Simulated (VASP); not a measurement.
# HfZnO3 (Pm-3m) in VASP: notebook, part 2 of 2

VASP 6.6.1. Earlier steps stand in the parts before.

### Step 3. Relaxation of cell and atoms, PBEsol

This run uses another cell than the first one, of 19.50 Å³/atom, 1.471 times its volume.

Input file INCAR:

```
  ALGO = Normal
  EDIFF = 1E-7
  EDIFFG = -0.01
  ENCUT = 600
  GGA = PS
  IBRION = 2
  ISIF = 3
  ISMEAR = -1
  LASPH = T
  LCHARG = F
  LREAL = F
  LWAVE = F
  NELM = 60
  NSW = 100
  PREC = Accurate
  SIGMA = 0.03
```

Input file KPOINTS:

```
k-points
0
Gamma
  4 4 4
```

Input file POSCAR:

```
HfZnO3
1.0
    4.6028789200      0.0000000000      0.0000000000
    0.0000000000      4.6028789200      0.0000000000
    0.0000000000      0.0000000000      4.6028789200
Zn Hf O
1 1 3
Direct
    0.0000000000      0.0000000000      0.0000000000
    0.5000000000      0.5000000000      0.5000000000
    0.5000000000      0.5000000000      0.0000000000
    0.5000000000      0.0000000000      0.5000000000
    0.0000000000      0.5000000000      0.5000000000
```

Potentials or basis: VASP PAW PBE potentials, release 64 (Zn, Hf_pv, O).

Started as:

```
$ cat potpaw_PBE.64/Zn/POTCAR potpaw_PBE.64/Hf_pv/POTCAR potpaw_PBE.64/O/POTCAR > POTCAR
$ mpirun -np 1 vasp_std > vasp.out
```

OUTCAR:

```text
EDIFF = 1E-7
   EDIFFG = -0.01
   ENCUT = 600
   GGA = PS
   IBRION = 2
   ISIF = 3
   ISMEAR = -1
   LASPH = T
   LREAL = F
   NELM = 60
   NSW = 100
   PREC = Accurate

 ion  position               nearest neighbor table
   1  0.000  0.000  0.000-
   2  0.500  0.500  0.500-   3 2.30   4 2.30   5 2.30   3 2.30   4 2.30   5 2.30
   3  0.500  0.500  0.000-   2 2.30   2 2.30
   4  0.500  0.000  0.500-   2 2.30   2 2.30
   5  0.000  0.500  0.500-   2 2.30   2 2.30

  LATTYP: Found a simple cubic cell.
 ALAT       =     4.6028789200

  Lattice vectors:

 A1 = (   4.6028789200,   0.0000000000,   0.0000000000)
 A2 = (   0.0000000000,   4.6028789200,   0.0000000000)
 A3 = (   0.0000000000,   0.0000000000,   4.6028789200)

Analysis of symmetry for initial positions (statically):
=====================================================================
 Subroutine PRICEL returns:
 Original cell was already a primitive cell.

 Routine SETGRP: Setting up the symmetry group for a
 simple cubic supercell.

 Subroutine GETGRP returns: Found 48 space group operations
 (whereof 48 operations were pure point group operations)
 out of a pool of 48 trial point group operations.

The static configuration has the point symmetry O_h .

Analysis of symmetry for dynamics (positions and initial velocities):
=====================================================================
 Subroutine PRICEL returns:
 Original cell was already a primitive cell.

 Routine SETGRP: Setting up the symmetry group for a
 simple cubic supercell.

 Subroutine GETGRP returns: Found 48 space group operations
 (whereof 48 operations were pure point group operations)
 out of a pool of 48 trial point group operations.

The dynamic configuration has the point symmetry O_h .

 Subroutine INISYM returns: Found 48 space group operations
 (whereof 48 operations are pure point group operations),
 and found     1 'primitive' translations

----------------------------------------------------------------------------------------

                                     Primitive cell

  volume of cell :      97.5189

  direct lattice vectors                    reciprocal lattice vectors
     4.602878920  0.000000000  0.000000000     0.217255335  0.000000000  0.000000000
     0.000000000  4.602878920  0.000000000     0.000000000  0.217255335  0.000000000
     0.000000000  0.000000000  4.602878920     0.000000000  0.000000000  0.217255335

  length of vectors
     4.602878920  4.602878920  4.602878920     0.217255335  0.217255335  0.217255335

  position of ions in fractional coordinates (direct lattice)
     0.000000000  0.000000000  0.000000000
     0.500000000  0.500000000  0.500000000
     0.500000000  0.500000000  0.000000000
     0.500000000  0.000000000  0.500000000
     0.000000000  0.500000000  0.500000000

  ion indices of the primitive-cell ions
   primitive index   ion index
                 1           1
                 2           2
                 3           3
                 4           4
                 5           5

----------------------------------------------------------------------------------------

 KPOINTS: k-points

Automatic generation of k-mesh.
 Grid dimensions read from file:
 generate k-points for:    4    4    4

 Generating k-lattice:

  Cartesian coordinates                     Fractional coordinates (reciprocal lattice)
     0.054313834  0.000000000  0.000000000     0.250000000  0.000000000  0.000000000
     0.000000000  0.054313834  0.000000000     0.000000000  0.250000000  0.000000000
     0.000000000  0.000000000  0.054313834     0.000000000  0.000000000  0.250000000

  Length of vectors
     0.054313834  0.054313834  0.054313834

  Shift w.r.t. Gamma in fractional coordinates (k-lattice)
     0.000000000  0.000000000  0.000000000

 Subroutine IBZKPT returns following result:
 ===========================================

 Found     10 irreducible k-points:

 Following reciprocal coordinates:
            Coordinates               Weight
  0.000000  0.000000  0.000000      1.000000
  0.250000  0.000000  0.000000      6.000000
  0.500000  0.000000  0.000000      3.000000
  0.250000  0.250000  0.000000     12.000000
  0.500000  0.250000  0.000000     12.000000
  0.500000  0.500000  0.000000      3.000000
  0.250000  0.250000  0.250000      8.000000
  0.500000  0.250000  0.250000     12.000000
  0.500000  0.500000  0.250000      6.000000
  0.500000  0.500000  0.500000      1.000000
   k-points           NKPTS =     10   k-points in BZ     NKDIM =     10   number of bands    NBANDS=     24
   number of dos      NEDOS =    301   number of ions     NIONS =      5
   total plane-waves  NPLWV =  64000
   dimension x,y,z NGX =    40 NGY =   40 NGZ =   40
   dimension x,y,z NGXF=    80 NGYF=   80 NGZF=   80
   ions per type =               1   1   3
   NGX,Y,Z   is equivalent  to a cutoff of  14.45, 14.45, 14.45 a.u.
   NGXF,Y,Z  is equivalent  to a cutoff of  28.89, 28.89, 28.89 a.u.
 SYSTEM =  unknown system
   PREC   = accura    normal or accurate (medium, high low for compatibility)
   ISTART =      0    job   : 0-new  1-cont  2-samecut
   ICHARG =      2    charge: 1-file 2-atom 10-const
   ISPIN  =      1    spin polarized calculation?
   LNONCOLLINEAR =      F non collinear calculations
   LSORBIT =      F    spin-orbit coupling
   LASPH  =      T    aspherical Exc in radial PAW
   ENCUT  =  600.0 eV  44.10 Ry    6.64 a.u.   9.19  9.19  9.19*2*pi/ulx,y,z
   NELM   =     60;   NELMIN=  2; NELMDL= -5     # of ELM steps
   EDIFF  = 0.1E-06   stopping-criterion for ELM
   LREAL  =      F    real-space projection
   EDIFFG = -.1E-01   stopping-criterion for IOM
   NSW    =    100    number of steps for IOM
   IBRION =      2    ionic relax: 0-MD 1-quasi-New 2-CG
   NFREE  =      1    steps in history (QN), initial steepest desc. (CG)
   ISIF   =      3    stress and relaxation
   ISYM   =      2    0-nonsym 1-usesym 2-fastsym
   POTIM  = 0.5000    time-step for ionic-motion
   TEBEG  =    0.0;   TEEND  =   0.0 temperature during run
   PSTRESS=    0.0 pullay stress
   NELECT =      40.0000    total number of electrons
   NUPDOWN=      -1.0000    fix difference up-down
   EMIN   =  10.00;   EMAX   =-10.00  energy-range for DOS
   EFERMI =   0.00;   METHOD = LEGACY
   ISMEAR =    -1;   SIGMA  =   0.03  broadening in eV -4-tet -1-fermi 0-gaus
   EFERMI_NEDOS =   21; number of points for ismear=-14 and -15
   IALGO  =     38    algorithm
   IMIX   =      4    mixing-type and parameters
     AMIX     =   0.40;   BMIX     =  1.00
     AMIX_MAG =   1.60;   BMIX_MAG =  1.00
  volume/ion in A,a.u.               =      19.50       131.62
  Fermi-wavevector in a.u.,A,eV,Ry     =   1.216369  2.298604 20.130542  1.479553
  Thomas-Fermi vector in A             =   2.351725
   LORBIT       =      0    0 simple, 1 ext, 2 COOP (PROOUT), +10 PAW based schemes
   GGA     = PS    functional components
   LHFCALC =     F    Hartree Fock is set to
   AEXX    =    0.0000 exact exchange contribution
   IVDW    =     0    specifies the selected vdW correction
   LEPSILON=     F    determine dielectric tensor
   LRPA    =     F    only Hartree local field effects (RPA)
 conjugate gradient relaxation of ions
 non-spin polarized calculation
  energy-cutoff  :      600.00
  volume of cell :       97.52
 maximum number of plane-waves:      3294
 NGX is ok and might be reduce to    40
   NGX = 19   NGY = 19   NGZ = 19

--------------------------------------- Ionic step        1  -------------------------------------------

 number of electron      39.9999989 magnetization

 Free energy of the ion-electron system (eV)
  ---------------------------------------------------
  ext. energy  EPLUGINS =         0.00000000
  ---------------------------------------------------
  free energy    TOTEN  =       -33.73196322 eV

  energy without entropy =      -33.71937821  energy(sigma->0) =      -33.72567071

 E-fermi :  -0.7887     XC(G=0):  -9.1187

 val. band max:       -0.7928508843   @ k =   0.5000   0.5000   0.5000
 cond. band min:      -0.6888631300   @ k =   0.2500   0.0000   0.0000
 fundamental gap:      0.1039877543
 Fermi energy:        -0.7887208887

 k-point     1 :       0.0000    0.0000    0.0000
  band No.  band energies     occupation
      1     -31.3268      2.00000
      2     -31.3268      2.00000
      3     -31.3268      2.00000
      4     -16.7758      2.00000
      5     -16.3440      2.00000
      6     -16.3440      2.00000
[... 297 lines left out ...]
--------------------------------------- Ionic step        2  -------------------------------------------

 number of electron      40.0000003 magnetization

 E-fermi :   2.6256     XC(G=0): -11.7729

 val. band max:        2.5797242435   @ k =   0.0000   0.0000   0.0000
 cond. band min:       3.4910604800   @ k =   0.5000   0.5000   0.2500
 fundamental gap:      0.9113362365
 Fermi energy:         2.6255538105

 k-point     1 :       0.0000    0.0000    0.0000
  band No.  band energies     occupation
      1     -25.1460      2.00000
      2     -25.1460      2.00000
      3     -25.1460      2.00000
      4     -15.3033      2.00000
      5     -14.3676      2.00000
      6     -14.3676      2.00000
[... 414 lines left out ...]
--------------------------------------- Ionic step        6  -------------------------------------------

 number of electron      40.0000002 magnetization

 Free energy of the ion-electron system (eV)
  ---------------------------------------------------
  ext. energy  EPLUGINS =         0.00000000
  ---------------------------------------------------
  free energy    TOTEN  =       -37.88299267 eV

  energy without entropy =      -37.87792776  energy(sigma->0) =      -37.88046022

 E-fermi :   1.4962     XC(G=0): -10.9633

 val. band max:        1.4509599555   @ k =   0.5000   0.5000   0.0000
 cond. band min:       2.0434247553   @ k =   0.5000   0.5000   0.2500
 fundamental gap:      0.5924647997
 Fermi energy:         1.4962269942

 k-point     1 :       0.0000    0.0000    0.0000
  band No.  band energies     occupation
      1     -26.9107      2.00000
      2     -26.9107      2.00000
      3     -26.9107      2.00000
      4     -15.7685      2.00000
      5     -14.9668      2.00000
      6     -14.9668      2.00000
[... 291 lines left out ...]
  FREE ENERGIE OF THE ION-ELECTRON SYSTEM (eV)
  ---------------------------------------------------
  free  energy   TOTEN  =       -37.8829926706 eV

  energy  without entropy=      -37.8779277641  energy(sigma->0) =      -37.88046022

 reached required accuracy - stopping structural energy minimisation
```

Run time: 87 s. Hardware: 1 thread of Intel Xeon 6975P-C (Granite Rapids), shared host; peak memory 0.26 GiB.

What came out:

```yaml
Free_energy: -37.8830 eV
Relaxed_volume: 13.13 Å³/atom
Relaxed_cell: a = 4.034 Å, b = 4.034 Å, c = 4.034 Å, α = 90.00°, β = 90.00°, γ = 90.00°
Space_group_after_relaxing_to_0.05_Å: Pm-3m (No. 221)
Energy_gained_by_relaxing: 830.2 meV/atom
Ionic_steps: 6
Pressure_after_relaxing: 0.0 GPa
Band_gap_on_the_k_mesh: none (metal or under the smearing width)
```

Step by step:
```tsv
step	energy change (eV)	largest force (eV/Å)	pressure (GPa)	volume (Å³)
1	0.0000	0.0000	-28.70	97.52
2	-3.1162	0.0000	39.51	56.05
3	-4.1501	0.0000	-0.90	65.98
4	-4.1506	0.0000	0.62	65.43
5	-4.1505	0.0000	-0.67	65.89
6	-4.1510	0.0000	0.01	65.65
```

Final structure:
```
Zn Hf O
1.0
     4.03406    0.00000    0.00000
     0.00000    4.03406    0.00000
     0.00000    0.00000    4.03406
Zn Hf O
1 1 3
Direct
  0.00000 0.00000 0.00000
  0.50000 0.50000 0.50000
  0.50000 0.50000 0.00000
  0.50000 0.00000 0.50000
  0.00000 0.50000 0.50000
```

Caveat: the volume moved by over 15 % at a fixed basis, so the end points are rough; the PAW data sets were made with another functional, which shifts forces and pressure a little.
